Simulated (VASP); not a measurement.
OSZICAR of a VASP run on Mg2Ge (antifluorite):

File OSZICAR:
```
       N       E                     dE             d eps       ncg     rms          rms(c)
DAV:   1     0.691079731610E+02    0.69108E+02   -0.79904E+03   265   0.190E+03
DAV:   2    -0.597979148338E+00   -0.69706E+02   -0.67715E+02   275   0.359E+02
DAV:   3    -0.856600845767E+01   -0.79680E+01   -0.77407E+01   310   0.895E+01
DAV:   4    -0.879154651606E+01   -0.22554E+00   -0.22549E+00   290   0.160E+01
DAV:   5    -0.879660784147E+01   -0.50613E-02   -0.50613E-02   336   0.251E+00    0.329E+00
DAV:   6    -0.838047107634E+01    0.41614E+00   -0.58570E-01   315   0.436E+00    0.174E+00
DAV:   7    -0.829389043737E+01    0.86581E-01   -0.30304E-01   305   0.384E+00    0.549E-01
DAV:   8    -0.829501540150E+01   -0.11250E-02   -0.18624E-02   315   0.233E+00    0.131E-01
DAV:   9    -0.829496865429E+01    0.46747E-04   -0.12982E-03   325   0.682E-01    0.270E-02
DAV:  10    -0.829499066829E+01   -0.22014E-04   -0.74458E-05   285   0.879E-02    0.111E-02
DAV:  11    -0.829499992596E+01   -0.92577E-05   -0.18951E-05   300   0.522E-02    0.376E-03
DAV:  12    -0.829499996410E+01   -0.38141E-07   -0.20605E-06   295   0.177E-02
   1 F= -.82950000E+01 E0= -.82950000E+01  d E =-.258851E-09
```

### Question
Which electronic solver shows in the log?

### Answer
It is blocked Davidson (ALGO = Normal, or the opening steps of other solvers). The INCAR had ALGO = Normal.

### Question
Can the final energy be trusted as converged?

### Answer
Self-consistency was reached. It stopped with EDIFF = 1E-6, NELM = 100 (PBE GGA, plane waves, VASP's PBE PAW potentials (set 64)).

The compound is Mg2Ge in the antifluorite structure. The cell was not relaxed at this level.
